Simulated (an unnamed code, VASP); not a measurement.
**Mo29S10 (MoS2 on Mo(110)): VASP beside the unnamed code**

One calculation is typed for both programs; each brings its own data sets. How far apart do they land? The cell is taken from a series of runs on this material, whose earlier steps may have relaxed, scaled, displaced or heated it; both programs get it as it stands.

Program: the unnamed code. Level of theory: plane waves, with VASP 6.6.1 beside it; PBE with D3(BJ). Results are calculated unless marked as measured.

### 1. The structure

The cell holds 39 atoms: 29 Mo and 10 S. Its edges and angles: a = 5.508 Å, b = 8.413 Å, c = 27.183 Å, α = 90.0°, β = 90.0°, γ = 70.9°. 1 layer(s) of MoS2 at its own lattice constant on a slab of Mo(110) strained in the plane by up to 2.7 % to a common cell of 44 A^2; gaps of 2.35 A as starting values, lowest layers held; (so at first; earlier steps may have moved the atoms), displaced by a Gaussian of 0.01 A. Lattice constants are starting values near those of PBE. Vacuum lies along c.

### 2. VASP: single point, PBE with D3(BJ)

A single point takes one fixed geometry, so differences don't come from the geometry; what else differs is listed under the comparison.

Lines of VASP's logs that name or quote its potential files are left out.

INCAR reads:

```
SYSTEM = Mo29S10
PREC = Accurate
ENCUT = 400
EDIFF = 1E-06
NELM = 120
ISMEAR = -1
SIGMA = 0.1
LREAL = Auto
ALGO = Normal
GGA = PE
IVDW = 12
NBANDS = 272
LASPH = .TRUE.
LORBIT = 11
LWAVE = .FALSE.
LCHARG = .FALSE.
ISIF = 2
GGA_COMPAT = .FALSE.
KPAR = 4
```

POSCAR reads:

```
Mo29S10
1.0
    5.5079200000      0.0000000000      0.0000000000
    2.7539600000      7.9500000000      0.0000000000
    0.0000000000      0.0000000000     27.1833700000
Mo S
29 10
Direct
    0.8366700000      0.6659000000      0.2757100000
    0.7475100000      0.5010900000      0.3572600000
    0.8288000000      0.6643500000      0.4380200000
    0.7522400000      0.4975100000      0.5174100000
    0.3329900000      0.6661800000      0.2763200000
    0.2481100000      0.4997800000      0.3577800000
    0.3336100000      0.6678700000      0.4385700000
    0.2484100000      0.5004600000      0.5167000000
    0.6687300000      0.3324700000      0.2758600000
    0.5818000000      0.1663300000      0.3583000000
    0.6658600000      0.3355800000      0.4371900000
    0.5866100000      0.1735200000      0.5132500000
    0.1644900000      0.3336300000      0.2765100000
    0.0848000000      0.1664300000      0.3577800000
    0.1643300000      0.3355900000      0.4374000000
    0.0841600000      0.1616400000      0.5138500000
    0.4998300000      0.0007800000      0.2760100000
    0.4167500000      0.8319000000      0.3579700000
    0.4981200000      0.9989600000      0.4372700000
    0.4142900000      0.8338000000      0.5195600000
    0.9978400000      0.0015800000      0.2760900000
    0.9158200000      0.8339500000      0.3580800000
    0.0019400000      0.9999500000      0.4369100000
    0.9060900000      0.8344600000      0.5124100000
    0.7017000000      0.4228700000      0.6761700000
    0.2977700000      0.2264800000      0.6782900000
    0.9025700000      0.0242500000      0.6790900000
    0.4992700000      0.8248200000      0.6740200000
    0.1029700000      0.6246500000      0.6758800000
    0.4354400000      0.6258400000      0.7314700000
    0.4436900000      0.6159900000      0.6104000000
    0.0305200000      0.4282800000      0.7336200000
    0.0396900000      0.4231000000      0.6157200000
    0.6327400000      0.2278900000      0.7351400000
    0.6324700000      0.2178300000      0.6212800000
    0.2427100000      0.0206700000      0.7339900000
    0.2189400000      0.0350800000      0.6170600000
    0.8297400000      0.8193500000      0.7332700000
    0.8418800000      0.8292100000      0.6203500000
```

KPOINTS reads:

```
Automatic mesh
0
Gamma
4 3 1
0 0 0
```

The projector-augmented-wave data sets are Mo_sv and S (PBE family, release 64).

Started as:

```bash
$ mpirun -np 4 vasp_std
```

Numbers of over 12 decimals in the logs are rounded to 6 here.

The log of the run:

```text
[banner, memory and clock lines left out]
running    4 mpi-ranks, on    1 nodes
[...]
LDA part: xc-table for (Slater+PW92), standard interpolation
|                                                                             |
|           W    W    AA    RRRRR   N    N  II  N    N   GGGG   !!!           |
|           W    W   A  A   R    R  NN   N  II  NN   N  G    G  !!!           |
|           W    W  A    A  R    R  N N  N  II  N N  N  G       !!!           |
|           W WW W  AAAAAA  RRRRR   N  N N  II  N  N N  G  GGG   !            |
|           WW  WW  A    A  R   R   N   NN  II  N   NN  G    G                |
|           W    W  A    A  R    R  N    N  II  N    N   GGGG   !!!           |
|                                                                             |
|     Your reciprocal lattice and k-lattice belong to different lattice       |
|     classes:                                                                |
|                                                                             |
|        The reciprocal lattice is base centered orthorhombic,                |
|        whereas your k-lattice is simple monoclinic.                         |
|                                                                             |
|     Results are often still useful ...                                      |
|                                                                             |

 POSCAR, INCAR and KPOINTS ok, starting setup
[...]
entering main loop
       N       E                     dE             d eps       ncg     rms          rms(c)
DAV:   1     0.447834204172E+04    0.44783E+04   -0.26050E+05  4768   0.132E+03
DAV:   2    -0.123075494330E+03   -0.46014E+04   -0.44809E+04  4296   0.430E+02
DAV:   3    -0.373404149329E+03   -0.25033E+03   -0.24129E+03  5304   0.796E+01
DAV:   4    -0.384376149192E+03   -0.10972E+02   -0.10657E+02  4824   0.132E+01
[...]
DAV:  42    -0.357344622387E+03   -0.35707E-05   -0.13589E-07  2280   0.764E-04    0.104E-03
DAV:  43    -0.357344623776E+03   -0.13892E-05   -0.59231E-08  2224   0.406E-04    0.800E-04
DAV:  44    -0.357344624295E+03   -0.51874E-06   -0.27570E-08  2216   0.297E-04
   1 F= -.37686673E+03 E0= -.37644812E+03  d E =-.837208E+00
```

OUTCAR, selected parts (step 2):

```text
 Edisp (eV)  -19.52210

  Total     -47.89759   -60.47246   -32.52845    -3.31285     0.10151     0.17008
  in kB     -64.47126   -81.39733   -43.78405    -4.45917     0.13663     0.22893
  external pressure =      -63.22 kB  Pullay stress =        0.00 kB

 POSITION                                       TOTAL-FORCE (eV/Angst)
 -----------------------------------------------------------------------------------
      6.44217      5.29391      7.49473        -0.082749      0.050847      1.015670
      5.49721      3.98367      9.71153         0.054499     -0.100734     -0.849810
      6.39456      5.28158     11.90686         0.107760      0.229692      0.157366
      5.51340      3.95520     14.06495         0.018827      0.283207      0.159729
      3.66872      5.29613      7.51131        -0.016325      0.038879      0.829354
      2.74294      3.97325      9.72567         0.036625      0.119083     -0.889516
      3.67678      5.30957     11.92181        -0.053483     -0.094341      0.407289
      2.74647      3.97866     14.04565         0.011030     -0.105590      0.081665
      4.59892      2.64314      7.49880        -0.046708      0.044315      0.963296
      3.66257      1.32232      9.73980         0.092608      0.035099     -1.174096
      4.59168      2.66786     11.88430        -0.026406     -0.122039      0.275443
      3.70887      1.37948     13.95186        -0.119027     -0.073446      1.028223
      1.82480      2.65236      7.51647         0.067319     -0.015943      0.786614
      0.92541      1.32312      9.72567        -0.172611      0.079340     -1.015871
[...]
-----------------------------------------------------------------------------------
    total drift:                               -0.000923     -0.001018      0.000796

  FREE ENERGIE OF THE ION-ELECTRON SYSTEM (eV)
  ---------------------------------------------------
  free  energy   TOTEN  =      -376.8667286168 eV

  energy  without entropy=     -376.0295204732  energy(sigma->0) =     -376.44812455

[... 2 further parts left out ...]
[key lines of the parts left out:]
E-fermi :   3.7611
```

This run has no spin polarisation, so a moment on Mo, if there is one, isn't seen.

### 3. The unnamed code: single point, PBE with D3(BJ)

The unnamed code runs on its default PAW (the set named soft_2) files.

The same cell, functional, mesh and smearing now go to the unnamed code, which takes its cutoff from its data sets.

input.yaml reads:

```yaml
crystal:
  lattice:
    - [5.50792, 0.0, 0.0]
    - [2.75396, 7.95, 0.0]
    - [0.0, 0.0, 27.18337]
  atoms:
    - { symbol: Mo, position: [0.83667, 0.6659, 0.27571] }
    - { symbol: Mo, position: [0.74751, 0.50109, 0.35726] }
    - { symbol: Mo, position: [0.8288, 0.66435, 0.43802] }
    - { symbol: Mo, position: [0.75224, 0.49751, 0.51741] }
    - { symbol: Mo, position: [0.33299, 0.66618, 0.27632] }
    - { symbol: Mo, position: [0.24811, 0.49978, 0.35778] }
    - { symbol: Mo, position: [0.33361, 0.66787, 0.43857] }
    - { symbol: Mo, position: [0.24841, 0.50046, 0.5167] }
    - { symbol: Mo, position: [0.66873, 0.33247, 0.27586] }
    - { symbol: Mo, position: [0.5818, 0.16633, 0.3583] }
    - { symbol: Mo, position: [0.66586, 0.33558, 0.43719] }
    - { symbol: Mo, position: [0.58661, 0.17352, 0.51325] }
    - { symbol: Mo, position: [0.16449, 0.33363, 0.27651] }
    - { symbol: Mo, position: [0.0848, 0.16643, 0.35778] }
    - { symbol: Mo, position: [0.16433, 0.33559, 0.4374] }
    - { symbol: Mo, position: [0.08416, 0.16164, 0.51385] }
    - { symbol: Mo, position: [0.49983, 0.00078, 0.27601] }
    - { symbol: Mo, position: [0.41675, 0.8319, 0.35797] }
    - { symbol: Mo, position: [0.49812, 0.99896, 0.43727] }
    - { symbol: Mo, position: [0.41429, 0.8338, 0.51956] }
    - { symbol: Mo, position: [0.99784, 0.00158, 0.27609] }
    - { symbol: Mo, position: [0.91582, 0.83395, 0.35808] }
    - { symbol: Mo, position: [0.00194, 0.99995, 0.43691] }
    - { symbol: Mo, position: [0.90609, 0.83446, 0.51241] }
    - { symbol: Mo, position: [0.7017, 0.42287, 0.67617] }
    - { symbol: S, position: [0.43544, 0.62584, 0.73147] }
    - { symbol: S, position: [0.44369, 0.61599, 0.6104] }
    - { symbol: Mo, position: [0.29777, 0.22648, 0.67829] }
    - { symbol: S, position: [0.03052, 0.42828, 0.73362] }
    - { symbol: S, position: [0.03969, 0.4231, 0.61572] }
    - { symbol: Mo, position: [0.90257, 0.02425, 0.67909] }
    - { symbol: S, position: [0.63274, 0.22789, 0.73514] }
    - { symbol: S, position: [0.63247, 0.21783, 0.62128] }
    - { symbol: Mo, position: [0.49927, 0.82482, 0.67402] }
    - { symbol: S, position: [0.24271, 0.02067, 0.73399] }
    - { symbol: S, position: [0.21894, 0.03508, 0.61706] }
    - { symbol: Mo, position: [0.10297, 0.62465, 0.67588] }
    - { symbol: S, position: [0.82974, 0.81935, 0.73327] }
    - { symbol: S, position: [0.84188, 0.82921, 0.62035] }
kpoints:
  mp_grid: { grid: [4, 3, 1] }
hamiltonian:
  xc: pbe
  dispersion: d3bj
scf:
  occupations: { method: fermi_dirac, width: 0.1 }
output:
  forces: true
  eigenvalues: true
```

Started as:

```bash
$ dft run input.yaml --threads 6 --pin off --max-ram 76800MiB --backend cuda --events-out ev --progress --plain --runs-dir out
```

The log of the run:

```text
Engine: dft, x86_64-unknown-linux-gnu
Pseudopotentials: kind: paw
Pseudopotential: Mo, paw, valence charge 14, recommended cutoff 420 eV (normal), Mo.paw
Pseudopotential: S, paw, valence charge 6, recommended cutoff 420 eV (normal), S.paw
Functional definition: PBE
  parameter kappa = 0.804
  parameter beta = 0.066725
  exchange = pbe_x(kappa = kappa, mu = beta*pi^2/3)
  correlation = pbe_c(beta = beta)
concurrent solve slots: 4 of 6 are kept, ahead of what memory takes: no pass of the eigensolver takes more rounds on 4
device memory: the entry about to start is reckoned to put 15.7 GiB on a device that reports 78.6 GiB free
GPU FFT provider: cuFFT
GPU libraries: cuBLAS 13.8.2, cuFFT 12.4.0, cuSOLVER 12.3.4
Crystal: 39 atoms, lattice volume = 1190.304 Å³
Basis set: ecut = 420 eV, 23257 PW (Γ), exchange–correlation on 80×120×384 points (8 copies of the dense FFT grid, shifted against one another)
Bands: 280, of which v1, the nominal top of the filled ones, is band 233 counted from 1 (232 counted from 0)
Symmetry: 1 space group operations
Space group: P1 (ITA 1), of the structure as read, at distance tolerance 1.1e-4 Å
k-points: 7 of 12 (time reversal used)
Non-local potential: Mo, projectors of the file, l = 0: 3, l = 1: 2, l = 2: 2, l = 3: 1
Non-local potential: S, projectors of the file, l = 0: 2, l = 1: 2, l = 2: 2
PAW form: soft (Blöchl's): semilocal exchange-correlation on the pseudo side does not see the compensation charge
PAW one-centre angular grid: Mo, 590 points (default); XC on 64 Gauss nodes
PAW one-centre angular grid: S, 110 points (default); XC on 64 Gauss nodes
Initial density: superposition of atomic densities (neutral atoms: chi_scale 0, normalization atom), corrected by the library's trained network
Initial wavefunctions: pseudopotential atomic-orbital guess
GPU buffer pool allocated for 460800 grid points (all kernels)
GPU transforms: local potential and band sums: pruned to the plane-wave sphere, on 40×60×192
Functional: x = pbe(κ = 0.804, μ = 0.219515), c = pbe(β = 0.066725)
SCF iter   1: F=—  HF=-152763.670687 eV  |F-HF|=—  |Δ(HF+E_count)|=         —  Δρ=4.56e-3  dr2=5.91e-1  ethr=1.77e-3  ⟨swp⟩=8.3  Hψ=8548  notcnv=0
preconditioner: auto → LDOS  [metal: Δε(μ)=0.051 eV  Ē_g=5.196 eV  σ=0.100 eV  W_gap=0.13  n_scr=246 (ndim 8)  ℏωp=16.5 eV  f_vac=0.419  D(μ)=25.09/eV (n_scr^D=152)  β→1.0]
SCF iter   2: F=—  HF=-152763.701222 eV  |F-HF|=—  |Δ(HF+E_count)|=   3.05e-2  Δρ=2.25e-3  dr2=2.17e-1  ethr=1.27e-4  ⟨swp⟩=2.9  Hψ=4627  notcnv=0
SCF iter   3: F=—  HF=-152763.679572 eV  |F-HF|=—  |Δ(HF+E_count)|=   2.17e-2  Δρ=6.12e-4  dr2=1.46e-2  ethr=4.66e-5  ⟨swp⟩=2.0  Hψ=2761  notcnv=0
SCF iter   4: F=—  HF=-152763.679482 eV  |F-HF|=—  |Δ(HF+E_count)|=   9.05e-5  Δρ=2.28e-4  dr2=1.56e-3  ethr=3.14e-6  ⟨swp⟩=2.1  Hψ=2968  notcnv=0
SCF iter   5: F=—  HF=-152763.677066 eV  |F-HF|=—  |Δ(HF+E_count)|=   2.42e-3  Δρ=6.60e-5  dr2=1.22e-4  ethr=3.35e-7  ⟨swp⟩=2.7  Hψ=3133  notcnv=0
SCF iter   6: F=—  HF=-152763.677073 eV  |F-HF|=—  |Δ(HF+E_count)|=   6.92e-6  Δρ=2.92e-5  dr2=3.50e-5  ethr=2.62e-8  ⟨swp⟩=2.9  Hψ=3161  notcnv=0
SCF iter   7: F=—  HF=-152763.678362 eV  |F-HF|=—  |Δ(HF+E_count)|=   1.29e-3  Δρ=1.51e-5  dr2=1.11e-5  ethr=7.50e-9  ⟨swp⟩=2.0  Hψ=2840  notcnv=0
SCF iter   8: F=—  HF=-152763.678363 eV  |F-HF|=—  |Δ(HF+E_count)|=   1.43e-7  Δρ=6.35e-6  dr2=1.97e-6  ethr=2.38e-9  ⟨swp⟩=2.1  Hψ=2817  notcnv=0
SCF iter   9: F=—  HF=-152763.678363 eV  |F-HF|=—  |Δ(HF+E_count)|=   8.66e-8  Δρ=2.74e-6  dr2=3.18e-7  ethr=4.22e-10  ⟨swp⟩=2.4  Hψ=2968  notcnv=0
SCF iter  10: F=-152763.678363 eV  HF=-152763.678363 eV  |F-HF|=4.80e-9  |Δ(HF+E_count)|=   1.03e-7  Δρ=1.33e-6  dr2=5.81e-8  ethr=2.15e-11  ⟨swp⟩=11.4  Hψ=7690  notcnv=0
SCF 1 converged in 10 iterations: F = -152763.678363 eV  dr2 = 5.81e-8
  greatest PAW one-centre occupation: 0.998 electrons in one spin orbital (limit 2), on the Mo atom at site 12 (counted from 0), in its partial waves of l = 0
SCF converged after 10 iterations
Free energy (F): -152763.678363 eV
Harris-Foulkes:  -152763.678363 eV  (|F-HF|=4.80e-9)
Internal energy: -152762.840747 eV  (E = F + TS)
E sigma→0 (E₀):  -152763.259555 eV
Entropy (-TS):   -0.837616 eV (-21.477 meV/atom)
Fermi energy:    7.205151 eV
--- Per-component energies (eV) ---
  E_band       = -7286.203508
  E_kinetic    = 13812.152407
  E_local      = -517123.324730  (includes V_loc(G=0)·N_el)
  E_nonlocal   = 4432.970380
  E_hartree    = 251649.429084
  E_xc         = -6269.230379
  E_vxc        = -7484.736144  (∫ρ·V_xc dr)
  E_paw        = -98838.301492  (= ΣΔE_a)
  E_vpaw       = -4222.021246  (= ΣTr[D̂ρ^β])
  E_aug_tail   = 0.001239  (compensation charges beyond the density's cutoff)
  E_ewald      = 199592.988134
  E_disp       = -19.525389  (pairwise vdW)
  E_smearing   = -0.837616  (= −TS)
  E_closure    = -0.000000  (closes the sum)
[...]
k-point 1: bands = [... 229 lower, 7.3260, 7.4082, 7.4541, 7.4906, 7.5853, 7.6058, 7.6463, 7.6866, ... 43 higher]
  k-point 2: bands = [... 229 lower, 6.7612, 6.9910, 7.0239, 7.1554, 7.2133, 7.2936, 7.3893, 7.4193, ... 43 higher]
  k-point 6: bands = [... 229 lower, 6.6057, 6.6139, 6.6202, 6.7270, 6.8279, 6.9133, 7.0463, 7.1256, ... 43 higher]
```

It took 3.2 s on 1 × NVIDIA H100 80GB HBM3 with 6 threads of AMD EPYC 7R13 (Zen 3), shared host; peak memory 1.3 GiB.

In the SCF lines HF is the Harris–Foulkes energy and dr2 the Hartree energy of the density residual, in eV; the loop may stop once dr2 is under the threshold and the program's other checks hold. Hψ counts applications of the Hamiltonian.

### 4. Comparison

Known differences besides the potentials themselves: the cutoff is 420 eV in the unnamed code and 400 eV in VASP (PREC = Accurate, projectors in real space). Total energies have different zeros and are not compared.

Forces on 10 of the 39 atoms, those with the largest forces and the largest differences (eV/Å; atoms numbered as in POSCAR):

```
atom         unnamed x, y, z            VASP x, y, z
 Mo1    -0.082, 0.049, 1.037    -0.083, 0.051, 1.016
 Mo5    -0.018, 0.038, 0.851    -0.016, 0.039, 0.829
 Mo9    -0.045, 0.045, 0.985    -0.047, 0.044, 0.963
Mo10    0.091, 0.034, -1.165    0.093, 0.035, -1.174
Mo12   -0.113, -0.069, 1.009   -0.119, -0.073, 1.028
Mo13    0.066, -0.015, 0.808    0.067, -0.016, 0.787
Mo18    0.028, 0.089, -1.030    0.027, 0.090, -1.038
Mo22   0.003, -0.155, -1.053   0.003, -0.156, -1.061
Mo24    0.075, -0.108, 1.313    0.081, -0.107, 1.331
 S39  -0.074, -0.092, -1.046  -0.074, -0.092, -1.031
```

The forces differ by 7.5 meV/Å r.m.s., which is 1.8 % of the r.m.s. force of 0.419 eV/Å (both taken over all components). Where the cell holds vacuum, a pressure given here is an average over it and none of the material.

### 5. What came out

| Item | Value |
| --- | --- |
| r.m.s. force difference (single point, PBE with D3(BJ)) | 1.8 % of the r.m.s. force |

In words: The r.m.s. force difference is 1.8 % of the r.m.s. force (single point, PBE with D3(BJ)), within the 3 % picked in this series as the mark of a large difference. How closely two codes agree says nothing of how well the functional describes the real material.

[Lines on the potential files, build, host, timing and source positions are cut from VASP's logs without a mark.]

[Logs are printed without paths, hosts, clocks, repeated set-up lines and the standing remarks that a program may print on its own settings, such as how far it seeks lower states.]

[Hosts, paths, dates, database ids (printed as entryN), source tags and the programs' standing remarks are cut or masked in the printed files.]

[VASP runs that did not converge can be left out without a line of their own.]
